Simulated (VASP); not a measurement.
Computed with PBE GGA, VASP's PBE PAW potentials (set 64) (plane waves; VASP).

VASP ran on this input.

### POSCAR
```
KBr
1
    0.0000000000     2.7789627092     2.7789627092
    2.7789627092     0.0000000000     2.7789627092
    2.7789627092     2.7789627092    -0.0000000000
K Br
1 1
Direct
  1.0000000000   0.0000000000   0.0000000000
  0.5000000000   0.5000000000   0.5000000000
```

INCAR:
```
! general
SYSTEM  = KBr
PREC    = Accurate
ENCUT   = 500
LREAL   = .False.   ! projection in real space or not
LASPH   = .True.   ! aspherical one-centre terms

! electronic loop
EDIFF   = 1E-6   ! SCF stop (eV)
NELM    = 100
ALGO    = Normal
LMAXMIX = 4

! smearing
ISMEAR  = 0   ! Gaussian
SIGMA   = 0.05

! functional
GGA     = PE

! ions
IBRION  = 2
NSW     = 40   ! most ionic steps
ISIF    = 3   ! ions, shape and volume
EDIFFG  = -0.02
PSTRESS = 300

! output
LWAVE   = .False.
LCHARG  = .False.
```

### KPOINTS
```
K-points
0
gamma
  8 8 8
```

POTCAR, in this order: K_sv Br (PBE.64 set). Program: vasp_std.

Output

OUTCAR:
```
 ion  position               nearest neighbor table
   1  0.000  0.000  0.000-   2 2.78   2 2.78   2 2.78   2 2.78   2 2.78   2 2.78
   2  0.500  0.500  0.500-   1 2.78   1 2.78   1 2.78   1 2.78   1 2.78   1 2.78
  LATTYP: Found a face centered cubic cell.
 ALAT       =     5.5579254184
 Subroutine PRICEL returns:
 Original cell was already a primitive cell.
 Subroutine GETGRP returns: Found 48 space group operations
The static configuration has the point symmetry O_h .
The dynamic configuration has the point symmetry O_h .
 Subroutine INISYM returns: Found 48 space group operations
 Subroutine IBZKPT returns following result:
 Found     29 irreducible k-points:

 Following reciprocal coordinates:
            Coordinates               Weight
  0.000000  0.000000  0.000000      1.000000
  0.125000  0.000000  0.000000      8.000000
  0.250000  0.000000  0.000000      8.000000
  0.375000  0.000000  0.000000      8.000000
  0.500000  0.000000  0.000000      4.000000
  0.125000  0.125000  0.000000      6.000000
  0.250000  0.125000  0.000000     24.000000
  0.375000  0.125000  0.000000     24.000000
  0.500000  0.125000  0.000000     24.000000
 -0.375000  0.125000  0.000000     24.000000
 -0.250000  0.125000  0.000000     24.000000
 -0.125000  0.125000  0.000000     12.000000
  0.250000  0.250000  0.000000      6.000000
  0.375000  0.250000  0.000000     24.000000
  0.500000  0.250000  0.000000     24.000000
 -0.375000  0.250000  0.000000     24.000000
 -0.250000  0.250000  0.000000     12.000000
  0.375000  0.375000  0.000000      6.000000
  0.500000  0.375000  0.000000     24.000000
 -0.375000  0.375000  0.000000     12.000000
  0.500000  0.500000  0.000000      3.000000
  0.375000  0.250000  0.125000     24.000000
  0.500000  0.250000  0.125000     48.000000
 -0.375000  0.250000  0.125000     24.000000
  0.500000  0.375000  0.125000     24.000000
 -0.375000  0.375000  0.125000     48.000000
 -0.250000  0.375000  0.125000     24.000000
 -0.375000  0.500000  0.125000     12.000000
 -0.250000  0.500000  0.250000      6.000000
   k-points           NKPTS =     29   k-points in BZ     NKDIM =     29   number of bands    NBANDS=     12
   number of dos      NEDOS =    301   number of ions     NIONS =      2
   total plane-waves  NPLWV =  27000
   dimension x,y,z NGX =    30 NGY =   30 NGZ =   30
   dimension x,y,z NGXF=    60 NGYF=   60 NGZF=   60
   ions per type =               1   1
   PREC   = accura    normal or accurate (medium, high low for compatibility)
   ISTART =      0    job   : 0-new  1-cont  2-samecut
   ICHARG =      2    charge: 1-file 2-atom 10-const
   ISPIN  =      1    spin polarized calculation?
   LNONCOLLINEAR =      F non collinear calculations
   LSORBIT =      F    spin-orbit coupling
   INIWAV =      1    electr: 0-lowe 1-rand  2-diag
   ENCUT  =  500.0 eV  36.75 Ry    6.06 a.u.   7.17  7.17  7.17*2*pi/ulx,y,z
   NELM   =    100;   NELMIN=  2; NELMDL= -5     # of ELM steps
   EDIFF  = 0.1E-05   stopping-criterion for ELM
   LREAL  =      F    real-space projection
   NLSPLINE    = F    spline interpolate recip. space projectors
   LMAXMIX     =    4 max onsite mixed and CHGCAR
   VOSKOWN=      0    Vosko Wilk Nusair interpolation
   EDIFFG = -.2E-01   stopping-criterion for IOM
   NSW    =     40    number of steps for IOM
   NBLOCK =      1;   KBLOCK =     40    inner block; outer block
   IBRION =      2    ionic relax: 0-MD 1-quasi-New 2-CG
   NFREE  =      1    steps in history (QN), initial steepest desc. (CG)
   ISIF   =      3    stress and relaxation
   ISYM   =      2    0-nonsym 1-usesym 2-fastsym
   TEIN   =    0.0    initial temperature
   TEBEG  =    0.0;   TEEND  =   0.0 temperature during run
   SMASS  =  -3.00    Nose mass-parameter (am)
...
```

**OSZICAR**
```
       N       E                     dE             d eps       ncg     rms          rms(c)
DAV:   1     0.107127777400E+03    0.10713E+03   -0.74833E+03   696   0.122E+03
DAV:   2     0.556261209286E+00   -0.10657E+03   -0.97933E+02   856   0.289E+02
DAV:   3    -0.443484616803E+01   -0.49911E+01   -0.49621E+01   900   0.570E+01
DAV:   4    -0.460597358540E+01   -0.17113E+00   -0.17095E+00  1116   0.966E+00
DAV:   5    -0.460816319137E+01   -0.21896E-02   -0.21895E-02   904   0.110E+00    0.104E+01
DAV:   6    -0.446040593968E+01    0.14776E+00   -0.23337E-01   824   0.332E+00    0.702E+00
DAV:   7    -0.445358935845E+01    0.68166E-02   -0.20370E-01   876   0.312E+00    0.142E+00
DAV:   8    -0.445230342415E+01    0.12859E-02   -0.30450E-02   856   0.162E+00    0.239E-01
DAV:   9    -0.445247125587E+01   -0.16783E-03   -0.11430E-03   912   0.269E-01    0.128E-01
DAV:  10    -0.445265137565E+01   -0.18012E-03   -0.28775E-04   828   0.162E-01    0.869E-02
DAV:  11    -0.445266375029E+01   -0.12375E-04   -0.51259E-05   852   0.723E-02    0.111E-02
DAV:  12    -0.445266442314E+01   -0.67285E-06   -0.32505E-06   896   0.167E-02
   1 F= 0.35842404E+01 E0= 0.35842404E+01  d E =0.358424E+01
```

File OUTCAR:
```
------------------------ aborting loop because EDIFF is reached ----------------------------------------
  FORCE on cell =-STRESS in cart. coord.  units (eV):
  Direction    XX          YY          ZZ          XY          YZ          ZX
  --------------------------------------------------------------------------------------
  Total        8.0255843      8.0255843      8.0255843      0.0000000     -0.0000000      0.0000000
  in kB      299.5774284    299.5774284    299.5774284      0.0000000     -0.0000000      0.0000000
  external PRESSURE =      -0.4225716 kB  Pullay stress =     300.0000000 kB
  volume of cell :       42.92
      direct lattice vectors                 reciprocal lattice vectors
     0.000000000  2.778962709  2.778962709    -0.179923249  0.179923249  0.179923249
     2.778962709  0.000000000  2.778962709     0.179923249 -0.179923249  0.179923249
     2.778962709  2.778962709  0.000000000     0.179923249  0.179923249 -0.179923249
  FREE ENERGIE OF THE ION-ELECTRON SYSTEM (eV)
  ---------------------------------------------------
  free  energy   TOTEN  =        -4.4526644231 eV

  energy  without entropy=       -4.4526644231  energy(sigma->0) =       -4.45266442
  enthalpy is  TOTEN    =         3.5842403973 eV   P V=        8.0369048205

 reached required accuracy - stopping structural energy minimisation
```
(Selected blocks of OUTCAR.)

The compound is KBr in the rock salt structure. It was relaxed first under an external pressure of 30 GPa.
